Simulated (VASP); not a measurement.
Calculation: PBE GGA with D3 dispersion (Becke-Johnson damping), VASP's PBE PAW potentials (set 64) (plane waves; VASP).

Input for VASP

INCAR:
```
ALGO = Normal
DIPOL = 0.5 0.5 0.5
EDIFF = 1E-6
ENCUT = 450
GGA = PE
IDIPOL = 3
ISMEAR = 1
IVDW = 12
LASPH = T
LCHARG = F
LDIPOL = T
LMAXMIX = 6
LORBIT = 11
LREAL = Auto
LVHAR = T
LWAVE = F
NELM = 100
NELMIN = 4
PREC = Normal
SIGMA = 0.1
SYMPREC = 1E-4
SYSTEM = Pt slab of C/Pt
```

### KPOINTS
```
Automatic mesh
0
gamma
  6 6 1
0 0 0
```

**POSCAR**
```
Pt slab of C/Pt
1
    4.9200000000     0.0000000000     0.0000000000
   -2.4600000000     4.2608450000     0.0000000000
    0.0000000000     0.0000000000    21.7896390000
Pt
12
Direct
  0.0000000000   0.0000000000   0.3474059246
  0.3333330000   0.3333330000   0.4499979756
  0.3333330000   0.0000000000   0.5500020244
  0.0000000000   0.0000000000   0.6525940754
  0.3333330000   0.6666670000   0.3474059246
  0.6666670000   0.0000000000   0.4499979756
  0.6666670000   0.6666670000   0.5500020244
  0.3333330000   0.6666670000   0.6525940754
  0.6666670000   0.3333330000   0.3474059246
  0.0000000000   0.6666670000   0.4499979756
  0.0000000000   0.3333330000   0.5500020244
  0.6666670000   0.3333330000   0.6525940754
```

POTCAR, in this order: Pt (PBE.64 set). Program: vasp_std. Read from the step before: WAVECAR.

The run wrote:

**OSZICAR**
```
       N       E                     dE             d eps       ncg     rms          rms(c)
DAV:   1    -0.690644675109E+02   -0.69064E+02   -0.26844E-02  1152   0.803E-01    0.924E-01
DAV:   2    -0.691658027504E+02   -0.10134E+00   -0.48672E-01  1128   0.371E+00    0.345E+00
DAV:   3    -0.690552898679E+02    0.11051E+00   -0.22833E-01  1168   0.275E+00    0.226E-01
DAV:   4    -0.690555148883E+02   -0.22502E-03   -0.64626E-03  1112   0.306E-01    0.341E-02
DAV:   5    -0.690555470426E+02   -0.32154E-04   -0.13737E-04  1224   0.429E-02    0.370E-02
DAV:   6    -0.690555567630E+02   -0.97203E-05   -0.73800E-06  1120   0.101E-02    0.217E-02
DAV:   7    -0.690555703475E+02   -0.13585E-04   -0.12738E-05   968   0.172E-02    0.630E-03
DAV:   8    -0.690555856610E+02   -0.15314E-04   -0.10853E-06   616   0.497E-03    0.220E-03
DAV:   9    -0.690555951592E+02   -0.94982E-05   -0.21071E-07   616   0.148E-03    0.111E-03
DAV:  10    -0.690556053782E+02   -0.10219E-04   -0.22112E-07   608   0.136E-03    0.466E-04
DAV:  11    -0.690556114298E+02   -0.60516E-05   -0.12862E-07   616   0.707E-04    0.485E-04
DAV:  12    -0.690556127949E+02   -0.13652E-05   -0.34077E-08   560   0.473E-04    0.253E-04
DAV:  13    -0.690556144197E+02   -0.16248E-05   -0.49883E-08   584   0.501E-04    0.710E-05
DAV:  14    -0.690556145397E+02   -0.12002E-06   -0.10787E-08   544   0.209E-04
   1 F= -.75769507E+02 E0= -.75763230E+02  d E =-.188322E-01
```

**OUTCAR**
```
------------------------ aborting loop because EDIFF is reached ----------------------------------------
 Edisp (eV)   -6.71389
  FORCE on cell =-STRESS in cart. coord.  units (eV):
  Direction    XX          YY          ZZ          XY          YZ          ZX
  --------------------------------------------------------------------------------------
  Total     -20.01878   -20.01878    -0.08843     0.00000     0.00000     0.00000
  in kB     -70.21619   -70.21619    -0.31018     0.00000     0.00000     0.00000
  external pressure =      -46.91 kB  Pullay stress =        0.00 kB
  volume of cell :      456.78
      direct lattice vectors                 reciprocal lattice vectors
     4.920000000  0.000000000  0.000000000     0.203252033  0.117347615  0.000000000
    -2.460000000  4.260845000  0.000000000     0.000000000  0.234695231  0.000000000
     0.000000000  0.000000000 21.789639000     0.000000000  0.000000000  0.045893372
 POSITION                                       TOTAL-FORCE (eV/Angst)
 -----------------------------------------------------------------------------------
      0.00000      0.00000      7.56985        -0.000000     -0.000000      0.001986
      0.82000      1.42028      9.80529         0.000000      0.000000     -0.000037
      1.64000      0.00000     11.98435         0.000000     -0.000000      0.000037
      0.00000      0.00000     14.21979         0.000000     -0.000000     -0.001986
     -0.00000      2.84056      7.56985        -0.000000     -0.000000      0.001986
      3.28000      0.00000      9.80529         0.000000     -0.000000     -0.000037
      1.64000      2.84056     11.98435        -0.000000     -0.000000      0.000037
     -0.00000      2.84056     14.21979         0.000000     -0.000000     -0.001986
      2.46000      1.42028      7.56985        -0.000000      0.000000      0.001986
     -1.64000      2.84056      9.80529        -0.000000     -0.000000     -0.000037
     -0.82000      1.42028     11.98435         0.000000      0.000000      0.000037
      2.46000      1.42028     14.21979         0.000000      0.000000     -0.001986
 -----------------------------------------------------------------------------------
    total drift:                                0.000000     -0.000000      0.000000
  FREE ENERGIE OF THE ION-ELECTRON SYSTEM (eV)
  ---------------------------------------------------
  free  energy   TOTEN  =       -75.7695074522 eV

  energy  without entropy=      -75.7506752894  energy(sigma->0) =      -75.76323006

 total charge

# of ion       s       p       d       tot
------------------------------------------
    1        0.616   0.424   8.001   9.041
    2        0.619   0.575   8.024   9.219
    3        0.619   0.575   8.024   9.219
    4        0.616   0.424   8.001   9.041
    5        0.616   0.424   8.001   9.041
    6        0.619   0.575   8.024   9.219
    7        0.619   0.575   8.024   9.219
    8        0.616   0.424   8.001   9.041
    9        0.616   0.424   8.001   9.041
   10        0.619   0.575   8.024   9.219
   11        0.619   0.575   8.024   9.219
   12        0.616   0.424   8.001   9.041
--------------------------------------------------
tot          7.409   5.994  96.152 109.556
```
(Selected blocks of OUTCAR.)

The cell is a thin slab with vacuum, built from Pt (fcc) and stretched in the plane to match graphite for a C/Pt contact. The large in-plane stress comes from this strain together with the tensile surface stress of the slab's two faces. This isn't a free Pt surface at its own lattice constant.
